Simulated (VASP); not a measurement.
# TlGa (Fm-3m) in VASP: reference runs

How does TlGa come out in PBE? The cell is run as given.

Everything below comes from runs of VASP 6.6.1. Logs are shortened: lines on timing, memory, paths and dates and some standing lists are left out, and cuts for length are marked.

## (1) Starting point

Symmetry: Fm-3m, No. 225, cubic system. The conventional cell has a = 6.050 Å, b = 6.050 Å, c = 6.050 Å, α = 90.00°, β = 90.00°, γ = 90.00°. Tl (site symmetry m-3m) is surrounded by 6 Ga at 3.02 Å. Around Ga (site symmetry m-3m) lie 6 Tl at 3.02 Å.

The cell was built by a generator and needn't be a form met in nature.

## (2) Single point, PBE

The input, INCAR:

```
SYSTEM = TlGa
PREC = Accurate
ENCUT = 520
EDIFF = 1E-7
ISMEAR = -1
SIGMA = 0.05
LREAL = .False.
LASPH = .True.
NELM = 80
ALGO = Normal
ISIF = 2
LWAVE = .False.
LCHARG = .False.
GGA = PE
NBANDS = 20
```

The input, KPOINTS:

```
regular mesh
0
Gamma
  8 8 8
  0 0 0
```

The input, POSCAR:

```
TlGa
1.0
    0.0000000000      3.0248848800      3.0248848800
    3.0248848800      0.0000000000      3.0248848800
    3.0248848800      3.0248848800      0.0000000000
Tl Ga
1 1
Direct
    0.0000000000      0.0000000000      0.0000000000
    0.5000000000      0.5000000000      0.5000000000
```

Potentials or basis: VASP PAW PBE potentials, release 64 (Tl_d, Ga_d).

Run with:

```console
$ cat potpaw_PBE.64/Tl_d/POTCAR potpaw_PBE.64/Ga_d/POTCAR > POTCAR
$ mpirun -np 1 vasp_std > vasp.out
```

OUTCAR:

```text
SYSTEM = TlGa
   PREC = Accurate
   ENCUT = 520
   EDIFF = 1E-7
   ISMEAR = -1
   LREAL = .False.
   LASPH = .True.
   NELM = 80
   ISIF = 2
   GGA = PE

 ion  position               nearest neighbor table
   1  0.000  0.000  0.000-   2 3.02   2 3.02   2 3.02   2 3.02   2 3.02   2 3.02
   2  0.500  0.500  0.500-   1 3.02   1 3.02   1 3.02   1 3.02   1 3.02   1 3.02

  LATTYP: Found a face centered cubic cell.
 ALAT       =     6.0497697600

  Lattice vectors:

 A1 = (   0.0000000000,   3.0248848800,   3.0248848800)
 A2 = (   3.0248848800,   0.0000000000,   3.0248848800)
 A3 = (   3.0248848800,   3.0248848800,   0.0000000000)

Analysis of symmetry for initial positions (statically):
=====================================================================
 Subroutine PRICEL returns:
 Original cell was already a primitive cell.

 Routine SETGRP: Setting up the symmetry group for a
 face centered cubic supercell.

 Subroutine GETGRP returns: Found 48 space group operations
 (whereof 48 operations were pure point group operations)
 out of a pool of 48 trial point group operations.

The static configuration has the point symmetry O_h .

Analysis of symmetry for dynamics (positions and initial velocities):
=====================================================================
 Subroutine PRICEL returns:
 Original cell was already a primitive cell.

 Routine SETGRP: Setting up the symmetry group for a
 face centered cubic supercell.

 Subroutine GETGRP returns: Found 48 space group operations
 (whereof 48 operations were pure point group operations)
 out of a pool of 48 trial point group operations.

The dynamic configuration has the point symmetry O_h .

 Subroutine INISYM returns: Found 48 space group operations
 (whereof 48 operations are pure point group operations),
 and found     1 'primitive' translations

----------------------------------------------------------------------------------------

                                     Primitive cell

  volume of cell :      55.3550

  direct lattice vectors                    reciprocal lattice vectors
     0.000000000  3.024884880  3.024884880    -0.165295547  0.165295547  0.165295547
     3.024884880  0.000000000  3.024884880     0.165295547 -0.165295547  0.165295547
     3.024884880  3.024884880  0.000000000     0.165295547  0.165295547 -0.165295547

  length of vectors
     4.277833222  4.277833222  4.277833222     0.286300285  0.286300285  0.286300285

  position of ions in fractional coordinates (direct lattice)
     0.000000000  0.000000000  0.000000000
     0.500000000  0.500000000  0.500000000

  ion indices of the primitive-cell ions
   primitive index   ion index
                 1           1
                 2           2

----------------------------------------------------------------------------------------

 KPOINTS: regular mesh

Automatic generation of k-mesh.
 Grid dimensions read from file:
 generate k-points for:    8    8    8

 Generating k-lattice:

  Cartesian coordinates                     Fractional coordinates (reciprocal lattice)
    -0.020661943  0.020661943  0.020661943     0.125000000  0.000000000  0.000000000
     0.020661943 -0.020661943  0.020661943     0.000000000  0.125000000  0.000000000
     0.020661943  0.020661943 -0.020661943     0.000000000  0.000000000  0.125000000

  Length of vectors
     0.035787536  0.035787536  0.035787536

  Shift w.r.t. Gamma in fractional coordinates (k-lattice)
     0.000000000  0.000000000  0.000000000

 Subroutine IBZKPT returns following result:
 ===========================================

 Found     29 irreducible k-points:

 Following reciprocal coordinates:
            Coordinates               Weight
  0.000000  0.000000  0.000000      1.000000
  0.125000  0.000000  0.000000      8.000000
  0.250000  0.000000  0.000000      8.000000
  0.375000  0.000000  0.000000      8.000000
  0.500000  0.000000  0.000000      4.000000
  0.125000  0.125000  0.000000      6.000000
[... 16 lines left out ...]
  0.500000  0.250000  0.125000     48.000000
 -0.375000  0.250000  0.125000     24.000000
 [... further k-points ...]
   k-points           NKPTS =     29   k-points in BZ     NKDIM =     29   number of bands    NBANDS=     20
   number of dos      NEDOS =    301   number of ions     NIONS =      2
   total plane-waves  NPLWV =  32768
   dimension x,y,z NGX =    32 NGY =   32 NGZ =   32
   dimension x,y,z NGXF=    64 NGYF=   64 NGZF=   64
   ions per type =               1   1
   NGX,Y,Z   is equivalent  to a cutoff of  12.44, 12.44, 12.44 a.u.
   NGXF,Y,Z  is equivalent  to a cutoff of  24.87, 24.87, 24.87 a.u.
 SYSTEM =  TlGa
   PREC   = accura    normal or accurate (medium, high low for compatibility)
   ISTART =      0    job   : 0-new  1-cont  2-samecut
   ICHARG =      2    charge: 1-file 2-atom 10-const
   ISPIN  =      1    spin polarized calculation?
   LNONCOLLINEAR =      F non collinear calculations
   LSORBIT =      F    spin-orbit coupling
   LASPH  =      T    aspherical Exc in radial PAW
   ENCUT  =  520.0 eV  38.22 Ry    6.18 a.u.   7.95  7.95  7.95*2*pi/ulx,y,z
   NELM   =     80;   NELMIN=  2; NELMDL= -5     # of ELM steps
   EDIFF  = 0.1E-06   stopping-criterion for ELM
   LREAL  =      F    real-space projection
   EDIFFG = 0.1E-05   stopping-criterion for IOM
   NSW    =      0    number of steps for IOM
   IBRION =     -1    ionic relax: 0-MD 1-quasi-New 2-CG
   NFREE  =      0    steps in history (QN), initial steepest desc. (CG)
   ISIF   =      2    stress and relaxation
   ISYM   =      2    0-nonsym 1-usesym 2-fastsym
   POTIM  = 0.5000    time-step for ionic-motion
   TEBEG  =    0.0;   TEEND  =   0.0 temperature during run
   PSTRESS=    0.0 pullay stress
   NELECT =      26.0000    total number of electrons
   NUPDOWN=      -1.0000    fix difference up-down
   EMIN   =  10.00;   EMAX   =-10.00  energy-range for DOS
   EFERMI =   0.00;   METHOD = LEGACY
   ISMEAR =    -1;   SIGMA  =   0.05  broadening in eV -4-tet -1-fermi 0-gaus
   EFERMI_NEDOS =   21; number of points for ismear=-14 and -15
   IALGO  =     38    algorithm
   IMIX   =      4    mixing-type and parameters
     AMIX     =   0.40;   BMIX     =  1.00
     AMIX_MAG =   1.60;   BMIX_MAG =  1.00
  volume/ion in A,a.u.               =      27.68       186.78
  Fermi-wavevector in a.u.,A,eV,Ry     =   1.272566  2.404802 22.033616  1.619425
  Thomas-Fermi vector in A             =   2.405438
   LORBIT       =      0    0 simple, 1 ext, 2 COOP (PROOUT), +10 PAW based schemes
   GGA     = PE    functional components
   LHFCALC =     F    Hartree Fock is set to
   AEXX    =    0.0000 exact exchange contribution
   IVDW    =     0    specifies the selected vdW correction
   LEPSILON=     F    determine dielectric tensor
   LRPA    =     F    only Hartree local field effects (RPA)
 non-spin polarized calculation
  energy-cutoff  :      520.00
  volume of cell :       55.35
 maximum number of plane-waves:      1524
   NGX = 15   NGY = 15   NGZ = 15

 number of electron      25.9999993 magnetization

 Free energy of the ion-electron system (eV)
  ---------------------------------------------------
  ext. energy  EPLUGINS =         0.00000000
  ---------------------------------------------------
  free energy    TOTEN  =        -4.75371365 eV

  energy without entropy =       -4.74633633  energy(sigma->0) =       -4.75002499

 E-fermi :   4.7060     XC(G=0):  -9.7171

 val. band max:        4.6359250074   @ k =   0.3750   0.2500   0.1250
 cond. band min:       4.7959685964   @ k =   0.5000   0.3750   0.0000
 fundamental gap:      0.1600435890
 Fermi energy:         4.7060058934

 k-point     1 :       0.0000    0.0000    0.0000
  band No.  band energies     occupation
      1     -10.2763      2.00000
      2     -10.2763      2.00000
      3     -10.2376      2.00000
      4     -10.2376      2.00000
      5     -10.2376      2.00000
      6      -6.7047      2.00000
[... 12 lines left out ...]
     19      12.5739      0.00000
     20      12.5739      0.00000

 k-point     2 :       0.1250    0.0000    0.0000
  band No.  band energies     occupation
      1     -10.2724      2.00000
      2     -10.2724      2.00000
      3     -10.2366      2.00000
      4     -10.2355      2.00000
      5     -10.2355      2.00000
      6      -6.7127      2.00000
[... 12 lines left out ...]
     19      12.0353      0.00000
     20      12.9588      0.00000

 k-point     3 :       0.2500    0.0000    0.0000
  band No.  band energies     occupation
      1     -10.2631      2.00000
      2     -10.2631      2.00000
      3     -10.2339      2.00000
      4     -10.2301      2.00000
      5     -10.2301      2.00000
      6      -6.7504      2.00000
[... 12 lines left out ...]
     19      12.6685      0.00000
     20      13.9258      0.00000

 k-point     4 :       0.3750    0.0000    0.0000
  band No.  band energies     occupation
      1     -10.2540      2.00000
      2     -10.2540      2.00000
      3     -10.2312      2.00000
      4     -10.2242      2.00000
      5     -10.2242      2.00000
      6      -6.7884      2.00000
[... 12 lines left out ...]
     19      14.4277      0.00000
     20      15.3777      0.00000

 k-point     5 :       0.5000    0.0000    0.0000
  band No.  band energies     occupation
      1     -10.2504      2.00000
      2     -10.2504      2.00000
      3     -10.2300      2.00000
      4     -10.2216      2.00000
      5     -10.2216      2.00000
      6      -6.8042      2.00000
[... 12 lines left out ...]
     19      16.3914      0.00000
     20      16.6586      0.00000
[... 353 lines left out ...]
      6      -6.9797      2.00000
[... 12 lines left out ...]
     19      16.6080      0.00000
     20      18.2928      0.00000

 k-point    22 :       0.3750    0.2500    0.1250
  band No.  band energies     occupation
      1     -10.2672      2.00000
      2     -10.2561      2.00000
      3     -10.2376      2.00000
      4     -10.2255      2.00000
      5     -10.2245      2.00000
      6      -6.8231      2.00000
[... 12 lines left out ...]
     19      13.2777      0.00000
     20      14.9633      0.00000

 k-point    23 :       0.5000    0.2500    0.1250
  band No.  band energies     occupation
      1     -10.2631      2.00000
      2     -10.2523      2.00000
      3     -10.2333      2.00000
      4     -10.2238      2.00000
      5     -10.2215      2.00000
      6      -6.8457      2.00000
[... 12 lines left out ...]
     19      13.4551      0.00000
     20      15.8192      0.00000

 k-point    24 :      -0.3750    0.2500    0.1250
  band No.  band energies     occupation
      1     -10.2609      2.00000
      2     -10.2514      2.00000
      3     -10.2291      2.00000
      4     -10.2258      2.00000
      5     -10.2198      2.00000
      6      -6.8498      2.00000
[... 12 lines left out ...]
     19      13.8453      0.00000
     20      14.5192      0.00000

 [... further k-points ...]

------------------------ aborting loop because EDIFF is reached ----------------------------------------

  FORCE on cell =-STRESS in cart. coord.  units (eV):
  Direction    XX          YY          ZZ          XY          YZ          ZX
  --------------------------------------------------------------------------------------
  -------------------------------------------------------------------------------------
  Total       -0.2514834     -0.2514834     -0.2514834     -0.0000000      0.0000000      0.0000000
  in kB       -7.2788588     -7.2788588     -7.2788588     -0.0000000      0.0000000      0.0000000
  external PRESSURE =      -7.2788588 kB  Pullay stress =       0.0000000 kB

 VOLUME and BASIS-vectors are now :
 -----------------------------------------------------------------------------
  energy-cutoff  :      520.00
  volume of cell :       55.35
      direct lattice vectors                 reciprocal lattice vectors
     0.000000000  3.024884880  3.024884880    -0.165295547  0.165295547  0.165295547
     3.024884880  0.000000000  3.024884880     0.165295547 -0.165295547  0.165295547
     3.024884880  3.024884880  0.000000000     0.165295547  0.165295547 -0.165295547

 POSITION                                       TOTAL-FORCE (eV/Angst)
 -----------------------------------------------------------------------------------
      0.00000      0.00000      0.00000         0.000000      0.000000      0.000000
      3.02488      3.02488      3.02488        -0.000000     -0.000000     -0.000000
 -----------------------------------------------------------------------------------
    total drift:                                0.000000     -0.000000      0.000000

  FREE ENERGIE OF THE ION-ELECTRON SYSTEM (eV)
  ---------------------------------------------------
  free  energy   TOTEN  =        -4.7537136450 eV

  energy  without entropy=       -4.7463363345  energy(sigma->0) =       -4.75002499
```

Run time: 11 s. Hardware: 1 thread of Intel Xeon 6975P-C (Granite Rapids), shared host; peak memory 0.18 GiB.

What came out:

| Item | Value |
| --- | --- |
| Free energy | -4.7537 eV |
| Pressure | -0.7 GPa |
| Band gap on the k mesh | none (metal or under the smearing width) |
